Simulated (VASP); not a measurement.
Method: PBE GGA, VASP's PBE PAW potentials (set 64) (plane waves; VASP).

Input for VASP

**KPOINTS**
```
Automatic mesh
0
Gamma
1 1 1
0 0 0
```

INCAR:
```
ALGO = Fast
EDIFF = 1E-5
EDIFFG = -0.03
ENCUT = 400
GGA = PE
IBRION = 2
ISIF = 2
ISMEAR = 0
ISPIN = 2
ISYM = 0
LASPH = .TRUE.
LCHARG = .FALSE.
LORBIT = 10
LREAL = Auto
LWAVE = .FALSE.
MAGMOM = 73*0.0137
NELECT = 287.0
NELM = 100
NELMIN = 4
NSW = 60
NUPDOWN = 1
PREC = Normal
SIGMA = 0.05
SYSTEM = C36HSi36
```

### POSCAR
```
C36HSi36
1
    4.6409808260    -8.0384148411     0.0000000000
    4.6409808260     8.0384148411     0.0000000000
    0.0000000000     0.0000000000    10.1276834096
Si C H
36 36 1
Direct
  0.0000000000   0.0000000000   0.0000000000
  0.0000000000   0.0000000000   0.5000000000
  0.2222220000   0.1111110000   0.7501800000
  0.1111110000   0.2222220000   0.2501800000
  0.0000000000   0.3333330000   0.0000000000
  0.0000000000   0.3333330000   0.5000000000
  0.2173210000   0.4446630000   0.7463360000
  0.1111110000   0.5555560000   0.2501800000
  0.0000000000   0.6666670000   0.0000000000
  0.0000000000   0.6666670000   0.5000000000
  0.2222220000   0.7777780000   0.7501800000
  0.1111110000   0.8888890000   0.2501800000
  0.3333330000   0.0000000000   0.0000000000
  0.3333330000   0.0000000000   0.5000000000
  0.5555560000   0.1111110000   0.7501800000
  0.4444440000   0.2222220000   0.2501800000
  0.3333330000   0.3333330000   0.0000000000
  0.3300310000   0.3332480000   0.4969770000
  0.5564400000   0.4404130000   0.7549570000
  0.4444440000   0.5555560000   0.2501800000
  0.3333330000   0.6666670000   0.0000000000
  0.3395520000   0.6692920000   0.4972180000
  0.5534250000   0.7775880000   0.7522430000
  0.4444440000   0.8888890000   0.2501800000
  0.6666670000   0.0000000000   0.0000000000
  0.6666670000   0.0000000000   0.5000000000
  0.8888890000   0.1111110000   0.7501800000
  0.7777780000   0.2222220000   0.2501800000
  0.6666670000   0.3333330000   0.0000000000
  0.6666670000   0.3333330000   0.5000000000
  0.8888890000   0.4444440000   0.7501800000
  0.7777780000   0.5555560000   0.2501800000
  0.6666670000   0.6666670000   0.0000000000
  0.6620530000   0.6634980000   0.5002680000
  0.8888890000   0.7777780000   0.7501800000
  0.7777780000   0.8888890000   0.2501800000
  0.0000000000   0.0000000000   0.8121600000
  0.0000000000   0.0000000000   0.3121600000
  0.2222220000   0.1111110000   0.5632900000
  0.1111110000   0.2222220000   0.0632900000
  0.0000000000   0.3333330000   0.8121600000
  0.0000000000   0.3333330000   0.3121600000
  0.2160780000   0.4405860000   0.5642800000
  0.1111110000   0.5555560000   0.0632900000
  0.0000000000   0.6666670000   0.8121600000
  0.0000000000   0.6666670000   0.3121600000
  0.2222220000   0.7777780000   0.5632900000
  0.1111110000   0.8888890000   0.0632900000
  0.3333330000   0.0000000000   0.8121600000
  0.3333330000   0.0000000000   0.3121600000
  0.5555560000   0.1111110000   0.5632900000
  0.4444440000   0.2222220000   0.0632900000
  0.3282700000   0.3277070000   0.8157270000
  0.3333330000   0.3333330000   0.3121600000
  0.5604970000   0.4439870000   0.5632650000
  0.4444440000   0.5555560000   0.0632900000
  0.3287520000   0.6666420000   0.8138970000
  0.3333330000   0.6666670000   0.3121600000
  0.5550960000   0.7745370000   0.5646560000
  0.4444440000   0.8888890000   0.0632900000
  0.6666670000   0.0000000000   0.8121600000
  0.6666670000   0.0000000000   0.3121600000
  0.8888890000   0.1111110000   0.5632900000
  0.7777780000   0.2222220000   0.0632900000
  0.6666670000   0.3333330000   0.8121600000
  0.6666670000   0.3333330000   0.3121600000
  0.8888890000   0.4444440000   0.5632900000
  0.7777780000   0.5555560000   0.0632900000
  0.6608320000   0.6652390000   0.8090590000
  0.6666670000   0.6666670000   0.3121600000
  0.8888890000   0.7777780000   0.5632900000
  0.7777780000   0.8888890000   0.0632900000
  0.4337420000   0.5403420000   0.6645680000
```

POTCAR, in this order: Si C H (PBE.64 set). Program: vasp_gam.

What VASP printed:

OSZICAR:
```
...
RMM:   2    -0.552174252012E+03   -0.57334E-04   -0.17226E-03   724   0.941E-02    0.388E-02
RMM:   3    -0.552174248662E+03    0.33502E-05   -0.35768E-04   742   0.382E-02    0.188E-02
RMM:   4    -0.552174252779E+03   -0.41175E-05   -0.69000E-05   628   0.164E-02
  37 F= -.55217425E+03 E0= -.55216185E+03  d E =-.383737E-02  mag=     1.0000
       N       E                     dE             d eps       ncg     rms          rms(c)
DAV:   1    -0.552176795762E+03   -0.25471E-02   -0.30006E-01   734   0.140E+00    0.142E-01
RMM:   2    -0.552176929555E+03   -0.13379E-03   -0.47446E-03   724   0.162E-01    0.736E-02
RMM:   3    -0.552176923016E+03    0.65386E-05   -0.11087E-03   741   0.673E-02    0.339E-02
RMM:   4    -0.552176941281E+03   -0.18264E-04   -0.23079E-04   771   0.290E-02    0.159E-02
RMM:   5    -0.552176943412E+03   -0.21310E-05   -0.28701E-05   484   0.122E-02
  38 F= -.55217694E+03 E0= -.55216478E+03  d E =-.269063E-02  mag=     1.0000
       N       E                     dE             d eps       ncg     rms          rms(c)
DAV:   1    -0.552177252504E+03   -0.31122E-03   -0.53342E-02   808   0.589E-01    0.596E-02
RMM:   2    -0.552177277339E+03   -0.24835E-04   -0.86399E-04   724   0.690E-02    0.309E-02
RMM:   3    -0.552177277164E+03    0.17448E-06   -0.20488E-04   741   0.289E-02    0.144E-02
RMM:   4    -0.552177280375E+03   -0.32105E-05   -0.40755E-05   521   0.124E-02
  39 F= -.55217728E+03 E0= -.55216522E+03  d E =-.302760E-02  mag=     1.0000
       N       E                     dE             d eps       ncg     rms          rms(c)
DAV:   1    -0.552179176237E+03   -0.18991E-02   -0.25879E-01   734   0.127E+00    0.135E-01
RMM:   2    -0.552179270296E+03   -0.94059E-04   -0.43533E-03   724   0.150E-01    0.691E-02
RMM:   3    -0.552179245268E+03    0.25028E-04   -0.88727E-04   732   0.614E-02    0.298E-02
RMM:   4    -0.552179260281E+03   -0.15013E-04   -0.20322E-04   765   0.268E-02    0.138E-02
RMM:   5    -0.552179261846E+03   -0.15649E-05   -0.24009E-05   472   0.110E-02
  40 F= -.55217926E+03 E0= -.55216732E+03  d E =-.198147E-02  mag=     1.0000
       N       E                     dE             d eps       ncg     rms          rms(c)
DAV:   1    -0.552179542043E+03   -0.28176E-03   -0.74617E-02   792   0.684E-01    0.727E-02
RMM:   2    -0.552179568328E+03   -0.26285E-04   -0.12745E-03   724   0.813E-02    0.369E-02
RMM:   3    -0.552179562016E+03    0.63121E-05   -0.26527E-04   733   0.335E-02    0.160E-02
RMM:   4    -0.552179566363E+03   -0.43467E-05   -0.58407E-05   585   0.145E-02
  41 F= -.55217957E+03 E0= -.55216769E+03  d E =-.228599E-02  mag=     1.0000
       N       E                     dE             d eps       ncg     rms          rms(c)
DAV:   1    -0.552181001023E+03   -0.14390E-02   -0.24887E-01   734   0.123E+00    0.136E-01
RMM:   2    -0.552181085772E+03   -0.84750E-04   -0.39623E-03   724   0.144E-01    0.722E-02
RMM:   3    -0.552181060593E+03    0.25180E-04   -0.85156E-04   730   0.599E-02    0.283E-02
RMM:   4    -0.552181077701E+03   -0.17108E-04   -0.19261E-04   768   0.259E-02    0.141E-02
RMM:   5    -0.552181079059E+03   -0.13581E-05   -0.25203E-05   478   0.110E-02
  42 F= -.55218108E+03 E0= -.55216893E+03  d E =-.151270E-02  mag=     1.0000
       N       E                     dE             d eps       ncg     rms          rms(c)
DAV:   1    -0.552181147615E+03   -0.69914E-04   -0.16963E-02   808   0.321E-01    0.356E-02
RMM:   2    -0.552181153215E+03   -0.56000E-05   -0.28389E-04   724   0.384E-02    0.190E-02
RMM:   3    -0.552181151822E+03    0.13925E-05   -0.63431E-05   637   0.162E-02    0.772E-03
RMM:   4    -0.552181152786E+03   -0.96330E-06   -0.11457E-05   442   0.687E-03
  43 F= -.55218115E+03 E0= -.55216893E+03  d E =-.158642E-02  mag=     1.0000
       N       E                     dE             d eps       ncg     rms          rms(c)
DAV:   1    -0.552182371465E+03   -0.12196E-02   -0.16221E-01   734   0.960E-01    0.107E-01
RMM:   2    -0.552182419854E+03   -0.48389E-04   -0.28051E-03   724   0.112E-01    0.587E-02
RMM:   3    -0.552182396644E+03    0.23209E-04   -0.57606E-04   735   0.468E-02    0.222E-02
RMM:   4    -0.552182406860E+03   -0.10216E-04   -0.11761E-04   674   0.201E-02    0.110E-02
RMM:   5    -0.552182407961E+03   -0.11015E-05   -0.15812E-05   455   0.839E-03
  44 F= -.55218241E+03 E0= -.55216990E+03  d E =-.125518E-02  mag=     1.0000
       N       E                     dE             d eps       ncg     rms          rms(c)
DAV:   1    -0.552182806289E+03   -0.39943E-03   -0.16267E-01   750   0.962E-01    0.107E-01
RMM:   2    -0.552182850813E+03   -0.44524E-04   -0.28070E-03   724   0.112E-01    0.585E-02
RMM:   3    -0.552182828186E+03    0.22627E-04   -0.58285E-04   735   0.470E-02    0.222E-02
RMM:   4    -0.552182838500E+03   -0.10314E-04   -0.11806E-04   674   0.201E-02    0.110E-02
RMM:   5    -0.552182839653E+03   -0.11524E-05   -0.16468E-05   455   0.847E-03
  45 F= -.55218284E+03 E0= -.55217006E+03  d E =-.168687E-02  mag=     1.0000
       N       E                     dE             d eps       ncg     rms          rms(c)
DAV:   1    -0.552184006011E+03   -0.11675E-02   -0.15572E-01   760   0.963E-01    0.108E-01
RMM:   2    -0.552184053614E+03   -0.47604E-04   -0.24223E-03   724   0.111E-01    0.571E-02
RMM:   3    -0.552184041747E+03    0.11867E-04   -0.52082E-04   731   0.458E-02    0.223E-02
RMM:   4    -0.552184052804E+03   -0.11056E-04   -0.11724E-04   687   0.197E-02    0.115E-02
RMM:   5    -0.552184053514E+03   -0.70993E-06   -0.14543E-05   450   0.824E-03
  46 F= -.55218405E+03 E0= -.55217108E+03  d E =-.121386E-02  mag=     1.0000
       N       E                     dE             d eps       ncg     rms          rms(c)
DAV:   1    -0.552184422177E+03   -0.36937E-03   -0.19183E-01   760   0.107E+00    0.120E-01
RMM:   2    -0.552184479104E+03   -0.56927E-04   -0.30085E-03   724   0.123E-01    0.636E-02
RMM:   3    -0.552184463469E+03    0.15636E-04   -0.64951E-04   731   0.511E-02    0.248E-02
RMM:   4    -0.552184477118E+03   -0.13650E-04   -0.14526E-04   734   0.220E-02    0.128E-02
RMM:   5    -0.552184477964E+03   -0.84574E-06   -0.18358E-05   461   0.931E-03
  47 F= -.55218448E+03 E0= -.55217129E+03  d E =-.163831E-02  mag=     1.0000
       N       E                     dE             d eps       ncg     rms          rms(c)
DAV:   1    -0.552185273314E+03   -0.79620E-03   -0.16279E-01   744   0.983E-01    0.108E-01
RMM:   2    -0.552185338309E+03   -0.64994E-04   -0.26841E-03   724   0.116E-01    0.567E-02
RMM:   3    -0.552185329454E+03    0.88544E-05   -0.55198E-04   743   0.469E-02    0.235E-02
RMM:   4    -0.552185338829E+03   -0.93746E-05   -0.11082E-04   693   0.199E-02    0.107E-02
RMM:   5    -0.552185339921E+03   -0.10926E-05   -0.13828E-05   448   0.815E-03
  48 F= -.55218534E+03 E0= -.55217209E+03  d E =-.861957E-03  mag=     1.0000
       N       E                     dE             d eps       ncg     rms          rms(c)
DAV:   1    -0.552185465216E+03   -0.12639E-03   -0.54162E-02   808   0.567E-01    0.621E-02
RMM:   2    -0.552185487281E+03   -0.22065E-04   -0.90086E-04   724   0.671E-02    0.328E-02
RMM:   3    -0.552185484903E+03    0.23786E-05   -0.18742E-04   743   0.273E-02    0.137E-02
RMM:   4    -0.552185487980E+03   -0.30769E-05   -0.36187E-05   509   0.116E-02
  49 F= -.55218549E+03 E0= -.55217220E+03  d E =-.101002E-02  mag=     1.0000
       N       E                     dE             d eps       ncg     rms          rms(c)
DAV:   1    -0.552185893058E+03   -0.40815E-03   -0.39654E-02   776   0.508E-01    0.546E-02
RMM:   2    -0.552185909985E+03   -0.16927E-04   -0.66922E-04   724   0.607E-02    0.264E-02
RMM:   3    -0.552185903945E+03    0.60401E-05   -0.13469E-04   731   0.247E-02    0.117E-02
RMM:   4    -0.552185905399E+03   -0.14541E-05   -0.29883E-05   485   0.109E-02
  50 F= -.55218591E+03 E0= -.55217263E+03  d E =-.417419E-03  mag=     1.0000
```

OUTCAR:
```
------------------------ aborting loop because EDIFF is reached ----------------------------------------
  FORCE on cell =-STRESS in cart. coord.  units (eV):
  Direction    XX          YY          ZZ          XY          YZ          ZX
  --------------------------------------------------------------------------------------
  Total      -16.2188073    -16.9593238    -33.3591101     -0.0214357      0.4642579     -1.2959136
  in kB      -34.3881802    -35.9582718    -70.7301758     -0.0454495      0.9843500     -2.7476812
  external PRESSURE =     -47.0255426 kB  Pullay stress =       0.0000000 kB
  volume of cell :      755.65
      direct lattice vectors                 reciprocal lattice vectors
     4.640980826 -8.038414841  0.000000000     0.107735847 -0.062201318  0.000000000
     4.640980826  8.038414841  0.000000000     0.107735847  0.062201318  0.000000000
     0.000000000  0.000000000 10.127683410     0.000000000  0.000000000  0.098739263
  FREE ENERGIE OF THE ION-ELECTRON SYSTEM (eV)
  ---------------------------------------------------
  free  energy   TOTEN  =      -552.1859053990 eV

  energy  without entropy=     -552.1593559786  energy(sigma->0) =     -552.17263069

 total charge

# of ion       s       p       d       tot
------------------------------------------
    1        0.692   0.962   0.000   1.653
    2        0.691   0.963   0.000   1.654
    3        0.694   0.956   0.000   1.649
    4        0.695   0.961   0.000   1.656
    5        0.692   0.966   0.000   1.658
    6        0.697   0.919   0.000   1.616
    7        0.702   0.955   0.000   1.657
    8        0.695   0.959   0.000   1.654
    9        0.692   0.961   0.000   1.653
   10        0.691   0.963   0.000   1.654
   11        0.694   0.957   0.000   1.651
   12        0.695   0.957   0.000   1.652
   13        0.692   0.962   0.000   1.654
   14        0.692   0.965   0.000   1.656
   15        0.695   0.958   0.000   1.653
   16        0.695   0.960   0.000   1.655
   17        0.692   0.961   0.000   1.653
   18        0.703   0.952   0.000   1.655
   19        0.694   0.955   0.000   1.649
   20        0.695   0.958   0.000   1.653
   21        0.692   0.962   0.000   1.654
   22        0.698   0.967   0.000   1.664
   23        0.694   0.956   0.000   1.650
   24        0.695   0.960   0.000   1.655
   25        0.692   0.961   0.000   1.653
   26        0.691   0.960   0.000   1.651
   27        0.695   0.960   0.000   1.654
   28        0.695   0.953   0.000   1.648
   29        0.692   0.961   0.000   1.653
   30        0.691   0.957   0.000   1.648
   31        0.695   0.960   0.000   1.655
   32        0.695   0.958   0.000   1.653
   33        0.692   0.961   0.000   1.653
   34        0.691   0.960   0.000   1.651
   35        0.694   0.958   0.000   1.652
   36        0.695   0.958   0.000   1.653
   37        0.825   1.719   0.000   2.544
   38        0.825   1.718   0.000   2.543
   39        0.828   1.721   0.000   2.549
   40        0.826   1.715   0.000   2.542
   41        0.827   1.730   0.000   2.557
   42        0.824   1.709   0.000   2.533
   43        0.823   1.733   0.000   2.556
   44        0.826   1.714   0.000   2.540
   45        0.825   1.718   0.000   2.543
   46        0.825   1.718   0.000   2.543
   47        0.827   1.723   0.000   2.550
   48        0.826   1.712   0.000   2.539
   49        0.825   1.719   0.000   2.543
   50        0.825   1.717   0.000   2.542
   51        0.826   1.714   0.000   2.540
   52        0.827   1.717   0.000   2.544
   53        0.824   1.715   0.000   2.539
   54        0.827   1.727   0.000   2.553
   55        0.825   1.702   0.000   2.527
   56        0.826   1.715   0.000   2.541
   57        0.825   1.719   0.000   2.544
   58        0.825   1.723   0.000   2.548
   59        0.826   1.708   0.000   2.534
   60        0.827   1.717   0.000   2.544
   61        0.825   1.718   0.000   2.543
   62        0.825   1.716   0.000   2.540
   63        0.827   1.714   0.000   2.541
   64        0.827   1.711   0.000   2.538
   65        0.825   1.718   0.000   2.543
   66        0.825   1.715   0.000   2.540
   67        0.826   1.708   0.000   2.534
   68        0.827   1.713   0.000   2.539
   69        0.824   1.716   0.000   2.540
   70        0.825   1.718   0.000   2.544
   71        0.826   1.715   0.000   2.541
   72        0.826   1.713   0.000   2.539
   73        0.591   0.070   0.000   0.662
--------------------------------------------------
tot         55.298  96.369   0.000 151.667

 magnetization (x)

# of ion       s       p       d       tot
------------------------------------------
    1       -0.001   0.001   0.000   0.000
    2       -0.000   0.000   0.000  -0.000
    3       -0.000   0.000   0.000   0.000
    4       -0.001   0.000   0.000  -0.000
    5       -0.001   0.000   0.000  -0.000
    6       -0.000   0.000   0.000  -0.000
    7       -0.000   0.000   0.000  -0.000
    8       -0.001   0.000   0.000  -0.000
...
```
(Selected blocks of OUTCAR.)

File CONTCAR:
```
C36HSi36
   1.00000000000000
     4.6409808259999998   -8.0384148410999998    0.0000000000000000
     4.6409808259999998    8.0384148410999998    0.0000000000000000
     0.0000000000000000    0.0000000000000000   10.1276834095999995
  Si              C               H
    36    36     1
Direct
     0.9997944133318728    0.9994602143387887    0.0009424990431375
     0.0001872177747377    0.9986074753914254    0.5005073968501351
     0.2213283753549954    0.1110474300926191    0.7517248510496276
     0.1120046460818972    0.2212506959705809    0.2505435289171646
     0.9989066295353382    0.3329090282507283    0.0032692085227170
     0.9992008114969655    0.3309708063206354    0.5015875974520609
     0.2167158217963410    0.4437836709133863    0.7635867961249738
     0.1128571722257846    0.5571446548507912    0.2513472453928987
     0.9996908804593790    0.6667261808835898    0.0011474592837043
     0.0010602790096731    0.6676240304677467    0.5006164401730678
     0.2213558889808503    0.7785605845112497    0.7517892951858849
     0.1126493892268430    0.8892790879333725    0.2510347832300000
     0.3332681434822321    0.0001004664818847    0.0005955751994868
     0.3351332960691568    0.0007038023090806    0.5005618770679864
     0.5551078423915005    0.1111271595872625    0.7516167960162597
     0.4472904802312925    0.2219257049261393    0.2497261844532578
     0.3331327766305305    0.3331687522817093    0.0022565748409605
     0.3377109308657363    0.3234993023106119    0.4929049672279219
     0.5549759315856646    0.4439088901295228    0.7523882151730465
     0.4467084166811701    0.5570765609453060    0.2504972292660457
     0.3333007720240589    0.6676647775714070    0.0025223015731210
     0.3373722665815411    0.6774798875036528    0.4971311874213167
     0.5550489969052104    0.7782981876176563    0.7521690749778223
     0.4469946599104604    0.8910364318584142    0.2505436687206404
     0.6669289659963007    0.0001534710279017    0.0014491284274804
     0.6691258571591989    0.0019672200245039    0.5010757038751019
     0.8879004803610154    0.1100093865053810    0.7527100296931997
     0.7802367932830006    0.2232261065841572    0.2527690534998461
     0.6669191447428624    0.3336701157497082    0.0012967172473604
     0.6698242839094073    0.3333621806990043    0.5008992434126662
     0.8879512943969682    0.4450388060247291    0.7524674308620389
     0.7794170560996012    0.5563120134343783    0.2510612965786268
     0.6663803976653143    0.6666647269835732    0.0008439024619564
     0.6677517792698071    0.6671845552764155    0.4998979758724232
     0.8879758393131596    0.7774164800757389    0.7514822128374593
     0.7793023290147885    0.8893748504920879    0.2510383881527412
     0.9997781581331985    0.9999782445779581    0.8134452450789039
     0.0006493437923940    0.9998338885629185    0.3134484866833377
     0.2217199973917337    0.1097539003113460    0.5618813325011462
     0.1108344086980115    0.2220322393415608    0.0624825261866258
     0.9963654801037364    0.3320736114677315    0.8156878375963420
     0.0043878025707546    0.3350760139477034    0.3158826128842201
     0.2343162409136558    0.4529778250669776    0.5653891087768500
     0.1110499307189958    0.5557095228723267    0.0628982134465738
     0.9997167650718698    0.6670405331653657    0.8136333898858671
     0.0007548694222534    0.6669803939820227    0.3135684615328703
     0.2222337730482484    0.7797332238890742    0.5622593453884596
     0.1116804552703343    0.8891775027261509    0.0622449750369070
     0.3332288458642688    0.0008029196869239    0.8131358215580102
     0.3345900176604467    0.0006118619281143    0.3132684141954241
     0.5568894347549739    0.1118120270925296    0.5625614927116067
     0.4451522468643399    0.2224910646302229    0.0617756579834329
     0.3315846201626633    0.3336632689048849    0.8141232776743755
     0.3346081791547468    0.3329917476793660    0.3101178182550156
     0.5556742879826670    0.4429039815989255    0.5611434042787301
     0.4444484225435067    0.5560552984023915    0.0622781400034469
     0.3321900203521715    0.6673736691055900    0.8146722459200244
     0.3348267659252600    0.6682756838872341    0.3120582645867563
     0.5565429242625228    0.7795887758094038    0.5620080487223916
     0.4453009392176573    0.8901615364846227    0.0622995161924523
     0.6662895921731506    0.0002159324079365    0.8139671191308256
     0.6684727345907800    0.0009619651995667    0.3138391520567981
     0.8921820113065514    0.1126607759368566    0.5634298372267952
     0.7783929321042315    0.2227793252767531    0.0637161226459218
     0.6661690496891899    0.3335130036838982    0.8137025123751250
     0.6684954429214429    0.3340037530691949    0.3136907036124185
     0.8935685970522709    0.4451686003069595    0.5631342116045875
     0.7778595666089834    0.5560014492356907    0.0622949246001827
     0.6658833037381718    0.6665656963573002    0.8131404180734118
     0.6673039264874238    0.6668966708971341    0.3131645420564409
     0.8882446119568124    0.7768539164656924    0.5623708005638700
     0.7780611128228778    0.8889978040332622    0.0622326182285725
     0.3577979288230220    0.4916246756832925    0.6089525646611484
```

At this cut-off the stress carries a Pulay error, which pulls relaxed volumes low. The cell is charged, with a uniform compensating background. The supercell is sampled at Γ alone, which is coarse: total energies, pressure and levels can be off, energies of defects by several tenths of an eV.

The cell is a supercell with a defect, built from SiC (4h): H_i, charge +2. The unpaired spin is spread over all the carbon atoms, at about 0.01 to 0.02 μB each, with none on hydrogen. So this is not a localised +2 state of the defect, but in effect H_i at +1 with a hole in the valence band of the host.
